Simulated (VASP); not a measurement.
# Gap of InP, level by level

Wanted: bands and gap of InP from one functional after another. The levels: LDA, PBE, r2SCAN, TB-mBJ, BLYP, TPSS, HSE06, PBE0, HSEsol, r2SCANh, B3LYP, PBE + SOC, HSE06 + SOC and TB-mBJ + SOC. LASPH is on for some levels and off for others; the table marks which. The start is a cell from a database of measured crystal structures.

Calculated with VASP 6.6.1; LDA; plane waves and PAW (In_d, P), in the first sound run; inputs show where later runs differ.

## 1. The starting structure

The structure is cubic, space group F-43m (No. 216). Conventional cell: a = 5.869 Å, b = 5.869 Å, c = 5.869 Å, α = 90.00°, β = 90.00°, γ = 90.00°. In has 4 P at 2.54 Å nearest. P has 4 In at 2.54 Å nearest. Farther neighbours are not listed.

## 2. Bands with LDA, k 4×4×4

The mesh alone shows little of the dispersion and can miss band extrema, so KPOINTS_OPT adds a path through the symmetry points after the self-consistent cycle. LDA, the lowest rung, knows the local density alone.

Input file INCAR:

```
SYSTEM = InP
PREC = Accurate
ENCUT = 400
EDIFF = 1E-06
NELM = 100
ISMEAR = 0
SIGMA = 0.02
LREAL = .FALSE.
ALGO = Normal
GGA = CA
NBANDS = 21
LORBIT = 11
LWAVE = .FALSE.
LCHARG = .FALSE.
KPAR = 4
```

Input file POSCAR:

```
InP
1.0
    0.0000000000      2.9343500000      2.9343500000
    2.9343500000      0.0000000000      2.9343500000
    2.9343500000      2.9343500000      0.0000000000
In P
1 1
Direct
    0.0000000000      0.0000000000      0.0000000000
    0.2500000000      0.2500000000      0.2500000000
```

Input file KPOINTS:

```
Automatic mesh
0
Gamma
4 4 4
0 0 0
```

Input file KPOINTS_OPT:

```
Line mode
16
Line-mode
Reciprocal
  0.00000000   0.00000000   0.00000000 GAMMA
  0.50000000   0.00000000   0.50000000 X

  0.50000000   0.00000000   0.50000000 X
  0.50000000   0.25000000   0.75000000 W

  0.50000000   0.25000000   0.75000000 W
  0.37500000   0.37500000   0.75000000 K

  0.37500000   0.37500000   0.75000000 K
  0.00000000   0.00000000   0.00000000 GAMMA

  0.00000000   0.00000000   0.00000000 GAMMA
  0.50000000   0.50000000   0.50000000 L

  0.50000000   0.50000000   0.50000000 L
  0.62500000   0.25000000   0.62500000 U

  0.62500000   0.25000000   0.62500000 U
  0.50000000   0.25000000   0.75000000 W

  0.50000000   0.25000000   0.75000000 W
  0.50000000   0.50000000   0.50000000 L

  0.50000000   0.50000000   0.50000000 L
  0.37500000   0.37500000   0.75000000 K

  0.62500000   0.25000000   0.62500000 U
  0.50000000   0.00000000   0.50000000 X
```

Potentials, in the order of the species: In_d and P (PBE family, release 64).

Run with:

```sh
$ mpirun -np 4 vasp_std
```

Numbers of over 12 decimals in the logs are rounded to 6 here.

What it wrote:

```text
[banner, memory and clock lines left out]
running    4 mpi-ranks, on    1 nodes
 distrk:  each k-point on    1 cores,    4 groups
 distr:  one band on    1 cores,    1 groups

 POSCAR found type information on POSCAR InP
 POSCAR found :  2 types and       2 ions
|                                                                             |
|               ----> ADVICE to this user running VASP <----                  |
|                                                                             |
|     You enforced a specific xc type in the INCAR file but a different       |
|     [... a line on the potential file left out ...]
|     I HOPE YOU KNOW WHAT YOU ARE DOING!                                     |
|                                                                             |

 LDA part: xc-table for (Slater(with rela. corr.)+CA(PZ))
 , standard interpolation
 POSCAR, INCAR and KPOINTS ok, starting setup
 FFT: planning ... GRIDC
 FFT: planning ... GRID_SOFT
 FFT: planning ... GRID
 WAVECAR not read
 entering main loop
       N       E                     dE             d eps       ncg     rms          rms(c)
DAV:   1     0.117276944015E+03    0.11728E+03   -0.64423E+03   341   0.765E+02
DAV:   2    -0.685478071578E+00   -0.11796E+03   -0.11043E+03   351   0.235E+02
DAV:   3    -0.984525295558E+01   -0.91598E+01   -0.90711E+01   404   0.673E+01
DAV:   4    -0.100802709739E+02   -0.23502E+00   -0.23479E+00   386   0.105E+01
DAV:   5    -0.100923329776E+02   -0.12062E-01   -0.12061E-01   497   0.223E+00    0.543E+00
DAV:   6    -0.964330544143E+01    0.44903E+00   -0.47145E-01   521   0.120E+01    0.289E+00
DAV:   7    -0.959957177610E+01    0.43734E-01   -0.10542E-01   502   0.270E+00    0.943E-01
DAV:   8    -0.959401558172E+01    0.55562E-02   -0.14464E-02   441   0.986E-01    0.414E-01
DAV:   9    -0.959386028872E+01    0.15529E-03   -0.11387E-03   442   0.258E-01    0.194E-01
DAV:  10    -0.959389726573E+01   -0.36977E-04   -0.13507E-04   497   0.116E-01    0.973E-02
DAV:  11    -0.959390123212E+01   -0.39664E-05   -0.23287E-05   447   0.709E-02    0.618E-02
DAV:  12    -0.959389978674E+01    0.14454E-05   -0.25143E-06   381   0.922E-03    0.107E-02
DAV:  13    -0.959389978376E+01    0.29800E-08   -0.36175E-07   253   0.272E-03
   1 F= -.95938998E+01 E0= -.95938998E+01  d E =-.164982E-46
 Start KPOINTS_OPT (optional k-point list driver)
k-point batch [1-8\160]
       N       E                     dE             ncg
DAV:   1     0.420890328562E+03   -0.13189E+03      349
DAV:   2    -0.557650606958E+03   -0.97854E+03      361
DAV:   3    -0.635945834086E+03   -0.78295E+02      371
DAV:   4    -0.638213611379E+03   -0.22678E+01      411
DAV:   5    -0.638322487897E+03   -0.10888E+00      492
DAV:   6    -0.638324933010E+03   -0.24451E-02      443
DAV:   7    -0.638324976480E+03   -0.43470E-04      482
DAV:   8    -0.638324977211E+03   -0.73117E-06      387
[...]
k-point batch [153-160\160]
       N       E                     dE             ncg
DAV:   1     0.277780257975E+03   -0.41282E+04      341
DAV:   2    -0.653656141390E+03   -0.93144E+03      372
DAV:   3    -0.730995822396E+03   -0.77340E+02      438
DAV:   4    -0.733057815727E+03   -0.20620E+01      407
DAV:   5    -0.733163920148E+03   -0.10610E+00      489
DAV:   6    -0.733165986932E+03   -0.20668E-02      436
DAV:   7    -0.733166038541E+03   -0.51609E-04      484
DAV:   8    -0.733166039346E+03   -0.80525E-06      375
```

Wall time 7.8 s (4 MPI ranks of Intel Xeon 6975P-C (Granite Rapids), shared host); peak memory 0.55 GiB; 29 s of CPU time.

The logs omit lines about the potential files and the build; timing stands in the text.

From OUTCAR (step 2):

```text
ion  position               nearest neighbor table
   1  0.000  0.000  0.000-   2 2.54   2 2.54   2 2.54   2 2.54
   2  0.250  0.250  0.250-   1 2.54   1 2.54   1 2.54   1 2.54

  LATTYP: Found a face centered cubic cell.
 ALAT       =     5.8687000000

 Subroutine GETGRP returns: Found 24 space group operations
 (whereof 24 operations were pure point group operations)

The static configuration has the point symmetry T_d .

 Found      8 irreducible k-points:

   k-points           NKPTS =      8   k-points in BZ     NKDIM =      8   number of bands    NBANDS=     21

   dimension x,y,z NGX =    28 NGY =   28 NGZ =   28
   dimension x,y,z NGXF=    56 NGYF=   56 NGZF=   56

   ENCUT  =  400.0 eV  29.40 Ry    5.42 a.u.   6.77  6.77  6.77*2*pi/ulx,y,z

   NELECT =      18.0000    total number of electrons

 k-points in reciprocal lattice and weights: Automatic mesh
   0.00000000  0.00000000  0.00000000       0.016
   0.25000000  0.00000000  0.00000000       0.125
   0.50000000  0.00000000  0.00000000       0.062
   0.25000000  0.25000000  0.00000000       0.094
   0.50000000  0.25000000  0.00000000       0.375
  -0.25000000  0.25000000  0.00000000       0.188
   0.50000000  0.50000000  0.00000000       0.047
  -0.25000000  0.50000000  0.25000000       0.094

 average (electrostatic) potential at core
       1 -95.5552       2 -82.6542

 E-fermi :   5.1626

 k-point     1 :       0.0000    0.0000    0.0000
  band No.  band energies     occupation
    ...
      5      -9.0799      2.00000
      6      -6.5727      2.00000
      7       4.9624      2.00000
      8       4.9624      2.00000
      9       4.9624      2.00000
     10       5.4312      0.00000
     11       8.8985      0.00000
     12       8.8985      0.00000
     13       8.8985      0.00000
     14      13.1755      0.00000
    ...

 k-point     2 :       0.2500    0.0000    0.0000
  band No.  band energies     occupation
    ...
      5      -9.0772      2.00000
      6      -5.8905      2.00000
      7       1.4326      2.00000
      8       4.3891      2.00000
      9       4.3891      2.00000
     10       6.5512      0.00000
     11       9.6124      0.00000
     12       9.6124      0.00000
     13      10.1062      0.00000
     14      13.4817      0.00000
    ...

 k-point     3 :       0.5000    0.0000    0.0000
  band No.  band energies     occupation
    ...
      5      -9.0661      2.00000
      6      -4.8200      2.00000
      7      -0.8845      2.00000
      8       3.9678      2.00000
      9       3.9678      2.00000
     10       6.2511      0.00000
     11       9.6406      0.00000
     12       9.6406      0.00000
     13      11.8183      0.00000
     14      14.1529      0.00000
    ...

  Total       -0.3421521     -0.3421521     -0.3421521      0.0000000      0.0000000      0.0000000
  in kB      -10.8483588    -10.8483588    -10.8483588      0.0000000      0.0000000      0.0000000
  external PRESSURE =     -10.8483588 kB  Pullay stress =       0.0000000 kB

  energy-cutoff  :      400.00
  volume of cell :       50.53
      direct lattice vectors                 reciprocal lattice vectors
     0.000000000  2.934350000  2.934350000    -0.170395488  0.170395488  0.170395488
     2.934350000  0.000000000  2.934350000     0.170395488 -0.170395488  0.170395488
     2.934350000  2.934350000  0.000000000     0.170395488  0.170395488 -0.170395488

 POSITION                                       TOTAL-FORCE (eV/Angst)
 -----------------------------------------------------------------------------------
      0.00000      0.00000      0.00000         0.000000      0.000000      0.000000
      1.46717      1.46717      1.46717        -0.000000     -0.000000     -0.000000
 -----------------------------------------------------------------------------------
    total drift:                                0.000000      0.000000     -0.000000

  FREE ENERGIE OF THE ION-ELECTRON SYSTEM (eV)
  ---------------------------------------------------
  free  energy   TOTEN  =        -9.5938997838 eV

  energy  without entropy=       -9.5938997838  energy(sigma->0) =       -9.59389978

 total charge
# of ion       s       p       d       tot
------------------------------------------
    1        0.827   0.788   9.905  11.521
    2        1.015   1.487   0.000   2.502
--------------------------------------------------
tot          1.842   2.275   9.905  14.022

[... 3 further parts left out ...]
```

Spin-orbit coupling is off here; it can split and shift levels that hold much weight on In by tenths of an eV or more. The PAW data sets were made with PBE, though LDA sets exist; this is a small mismatch.

This step gave:

* SCF cycles: 13
* electrons: 18
* bands: 21
* irreducible k-points: 8
* symmetry operations: 24
* free energy (TOTEN): -9.594 eV
* Fermi energy: 5.163 eV
* pressure: -1.085 GPa
* metallic, judged on the points sampled: no
* least gap on mesh and path: 0.4688 eV
* least direct gap on mesh and path: 0.4688 eV
* valence top at k: 0, 0, 0
* conduction bottom at k: 0, 0, 0
* least direct gap at k: 0, 0, 0

Electronic bands along the path, in eV, zero at the valence-band top; v1 is the highest filled band, c1 the lowest empty one:

```
          point     v3     v2     v1    c1    c2    c3    c4
              Γ   0.00   0.00   0.00  0.47  3.94  3.94  3.94
0.53 of the way  -3.66  -1.56  -1.56  2.19  2.95  6.48  6.48
              X  -5.88  -2.37  -2.37  1.56  2.10  8.97  9.39
0.47 of the way  -5.82  -2.68  -2.68  2.40  2.85  7.66  7.70
              W  -5.74  -3.01  -2.99  4.16  4.26  5.37  6.04
0.47 of the way  -5.73  -3.27  -2.47  3.06  4.29  6.14  6.69
              K  -5.74  -3.38  -1.98  2.18  4.25  7.37  7.39
0.47 of the way  -4.11  -2.25  -0.67  2.73  4.66  4.97  5.00
              Γ   0.00   0.00   0.00  0.47  3.94  3.94  3.94
0.47 of the way  -3.28  -0.52  -0.52  1.61  4.61  4.61  4.96
              L  -5.85  -0.99  -0.99  1.29  4.68  4.68  6.86
0.53 of the way  -5.68  -2.69  -1.46  2.53  4.41  5.77  6.72
              U  -5.74  -3.38  -1.98  2.18  4.25  7.37  7.39
0.47 of the way  -5.73  -3.29  -2.38  2.88  4.29  6.31  6.82
              W  -5.74  -3.01  -2.99  4.16  4.26  5.37  6.04
0.47 of the way  -5.65  -2.87  -1.76  3.13  4.02  5.75  7.17
              L  -5.85  -0.99  -0.99  1.29  4.68  4.68  6.86
0.53 of the way  -5.68  -2.69  -1.46  2.53  4.41  5.77  6.72
              K  -5.74  -3.38  -1.98  2.18  4.25  7.37  7.39
      jump to U  -5.74  -3.38  -1.98  2.18  4.25  7.37  7.39
0.47 of the way  -5.84  -2.85  -2.25  1.87  2.81  8.14  8.49
              X  -5.88  -2.37  -2.37  1.56  2.10  8.97  9.39
```

Of the projections kept (In, P), the largest for each band there, as a share of the weight inside these atoms' spheres; weight between the spheres isn't counted:

| point | v3 | v2 | v1 | c1 | c2 | c3 | c4 |
| --- | --- | --- | --- | --- | --- | --- | --- |
| Γ | P 0.75 | P 0.75 | P 0.75 | P 0.51 | In 0.96 | In 0.96 | In 0.96 |
| X | In 0.77 | P 0.59 | P 0.59 | In 0.74 | In 0.72 | P 0.82 | In 0.58 |
| W | In 0.78 | P 0.58 | P 0.52 | P 0.65 | P 0.54 | In 0.75 | In 0.92 |
| K | In 0.76 | P 0.54 | P 0.60 | In 0.72 | P 0.54 | In 0.50 | In 0.62 |
| Γ | P 0.75 | P 0.75 | P 0.75 | P 0.51 | In 0.96 | In 0.96 | In 0.96 |
| L | In 0.66 | P 0.66 | P 0.66 | In 0.65 | In 0.85 | In 0.85 | P 0.72 |

The electronic bands as a text plot (rows in eV, shown from -5.9 to 6.5 only):

```
    6.2 |            +++               +     +   ++
    5.7 |   +        ++    ++               +    +  ++     +
    5.2 |                 ++++++      +    +      ++  +   +
    4.7 | ++             +  +++ +    ++++++  ++        +++  ++
    4.2 |+           ++++     +++++++      ++  ++++++++   ++
    3.6 |++         ++          +                + ++         +
    3.1 |  + +      +  +                             +
    2.6 |   + ++   +      +++++             ++  +     +    ++  +
    2.1 |  + ++ ++++    ++     +           +  ++          +  ++ +
    1.6 | +    ++++             +   +++++ +            + +     ++
    1.1 |                          +     +              +
    0.6 |+                       ++
    0.0 |*                      *****
   -0.5 |***                 *****   **
   -1.0 |   *               *  *   *   *****           ****
   -1.5 | ** **           **  * *   *      ***       *** * **
   -2.0 |      *        **   *                **    * *   *  ***
   -2.5 |   *   ****   *       *     *      *   ** * *     *   **
   -3.1 |           ****   ** *              *   ****       * *
   -3.6 |    *          ***           *       ***            *
   -4.1 |     *              *
   -4.6 |                              *
   -5.1 |      *           **
   -5.6 |       ***********             *************************
         Γ       X    W  K        Γ      L     U  W     L   K|U X
```

The gap is 0.47 eV, direct at Γ.

(Part 1 of 8 ends here.)

[Lines on the potential files, build, host, timing and source positions are cut from VASP's logs without a mark.]

[Logs are printed without paths, hosts, clocks, repeated set-up lines and the standing remarks that a program may print on its own settings, such as how far it seeks lower states.]

[Hosts, paths, dates, database ids (printed as entryN), source tags and the programs' standing remarks are cut or masked in the printed files.]

[A measured line is paired with the nearest computed mode of its activity, which favours agreement.]

[In band tables of VASP the shares of atoms and orbitals are scaled to a sum of 1 inside the atoms' spheres.]
